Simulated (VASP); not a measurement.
These are AM05 GGA, VASP's PBE PAW potentials (set 64) (plane waves; VASP 6.6.1) values and carry that method's errors.

Input for VASP

### POSCAR
```
Sn
1
    0.0000000000     3.2793148770     3.2793148770
    3.2793148770     0.0000000000     3.2793148770
    3.2793148770     3.2793148770    -0.0000000000
Sn
2
Direct
  0.0000000000   0.0000000000   0.0000000000
  0.2500000000   0.2500000000   0.2500000000
```

INCAR:
```
# general
SYSTEM  = Sn
PREC    = Accurate
ENCUT   = 520
LREAL   = .False.
LASPH   = .True.

# electronic loop
EDIFF   = 1E-6
NELM    = 100
ALGO    = Normal
LMAXMIX = 4

# smearing
ISMEAR  = 1
SIGMA   = 0.1

# functional
GGA     = AM

# ions
IBRION  = 2
NSW     = 60
ISIF    = 3
EDIFFG  = -0.01

# output
LWAVE   = .False.
LCHARG  = .False.
```

KPOINTS:
```
K-points
0
G
 9 9 9
0 0 0
```

POTCAR, in this order: Sn_d (PBE.64 set). Program: vasp_std.

The resulting files:

File OSZICAR:
```
       N       E                     dE             d eps       ncg     rms          rms(c)
DAV:   1     0.206693755667E+03    0.20669E+03   -0.15047E+04  1262   0.220E+03
DAV:   2     0.118533778872E+02   -0.19484E+03   -0.19245E+03  1260   0.440E+02
DAV:   3    -0.731995153833E+01   -0.19173E+02   -0.19032E+02  1396   0.146E+02
DAV:   4    -0.797463991227E+01   -0.65469E+00   -0.65380E+00  1404   0.294E+01
DAV:   5    -0.800096430844E+01   -0.26324E-01   -0.26324E-01  1722   0.557E+00    0.311E+00
DAV:   6    -0.794970478281E+01    0.51260E-01   -0.39769E-02  1626   0.287E+00    0.178E+00
DAV:   7    -0.792626058361E+01    0.23444E-01   -0.54958E-02  1296   0.279E+00    0.171E-01
DAV:   8    -0.792867457065E+01   -0.24140E-02   -0.73661E-03  1380   0.109E+00    0.690E-02
DAV:   9    -0.792943438267E+01   -0.75981E-03   -0.10909E-03  1512   0.176E-01    0.179E-02
DAV:  10    -0.792949786451E+01   -0.63482E-04   -0.11766E-04  1482   0.877E-02    0.749E-03
DAV:  11    -0.792950746396E+01   -0.95994E-05   -0.21649E-05  1012   0.240E-02    0.874E-04
DAV:  12    -0.792950757337E+01   -0.10941E-06   -0.45618E-07  1096   0.712E-03
   1 F= -.79295076E+01 E0= -.79295060E+01  d E =-.792951E+01
       N       E                     dE             d eps       ncg     rms          rms(c)
DAV:   1    -0.793127285887E+01   -0.17654E-02   -0.38268E-02  1392   0.340E+00    0.221E-01
DAV:   2    -0.792987668377E+01    0.13962E-02   -0.25026E-03  1592   0.877E-01    0.988E-02
DAV:   3    -0.792955799666E+01    0.31869E-03   -0.98997E-04  1630   0.525E-01    0.142E-02
DAV:   4    -0.792954420039E+01    0.13796E-04   -0.41454E-05  1424   0.847E-02    0.372E-03
DAV:   5    -0.792954345869E+01    0.74169E-06   -0.16706E-06   908   0.167E-02
   2 F= -.79295435E+01 E0= -.79295551E+01  d E =-.358853E-04
       N       E                     dE             d eps       ncg     rms          rms(c)
DAV:   1    -0.792962570899E+01   -0.81509E-04   -0.17930E-03  1390   0.736E-01    0.478E-02
DAV:   2    -0.792956083327E+01    0.64876E-04   -0.11795E-04  1592   0.191E-01    0.214E-02
DAV:   3    -0.792954532112E+01    0.15512E-04   -0.46549E-05  1596   0.114E-01    0.306E-03
DAV:   4    -0.792954406094E+01    0.12602E-05   -0.16576E-06   662   0.179E-02    0.988E-04
DAV:   5    -0.792954390111E+01    0.15983E-06   -0.30301E-07   630   0.862E-03
   3 F= -.79295439E+01 E0= -.79295525E+01  d E =-.363277E-04
```

File OUTCAR:
```
------------------------ aborting loop because EDIFF is reached ----------------------------------------
  FORCE on cell =-STRESS in cart. coord.  units (eV):
  Direction    XX          YY          ZZ          XY          YZ          ZX
  --------------------------------------------------------------------------------------
  Total       -0.0094597     -0.0094597     -0.0094597      0.0000000      0.0000000      0.0000000
  in kB       -0.2152846     -0.2152846     -0.2152846      0.0000000      0.0000000      0.0000000
  external PRESSURE =      -0.2152846 kB  Pullay stress =       0.0000000 kB
  volume of cell :       70.40
      direct lattice vectors                 reciprocal lattice vectors
     0.000000000  3.277293356  3.277293356    -0.152564920  0.152564920  0.152564920
     3.277293356  0.000000000  3.277293356     0.152564920 -0.152564920  0.152564920
     3.277293356  3.277293356  0.000000000     0.152564920  0.152564920 -0.152564920
 POSITION                                       TOTAL-FORCE (eV/Angst)
 -----------------------------------------------------------------------------------
      0.00000      0.00000      0.00000        -0.000000     -0.000000     -0.000000
      1.63865      1.63865      1.63865         0.000000      0.000000      0.000000
 -----------------------------------------------------------------------------------
    total drift:                                0.000000      0.000000     -0.000000
  FREE ENERGIE OF THE ION-ELECTRON SYSTEM (eV)
  ---------------------------------------------------
  free  energy   TOTEN  =        -7.9295439011 eV

  energy  without entropy=       -7.9295698451  energy(sigma->0) =       -7.92955255

 reached required accuracy - stopping structural energy minimisation
```
(Selected blocks of OUTCAR.)

File CONTCAR:
```
Sn
   1.00000000000000
     0.0000000000000000    3.2772933562561835    3.2772933562561835
     3.2772933562561835    0.0000000000000000    3.2772933562561835
     3.2772933562561835    3.2772933562561835    0.0000000000000000
  Sn
     2
Direct
     0.0000000000000000    0.0000000000000000    0.0000000000000000
     0.2500000000000000    0.2500000000000000    0.2500000000000000
```

The compound is Sn in the diamond structure, grey tin, stable below 13 °C. This run relaxes it. Symmetry was kept, so distortions that lower it aren't found. The start is the result of an earlier pass.
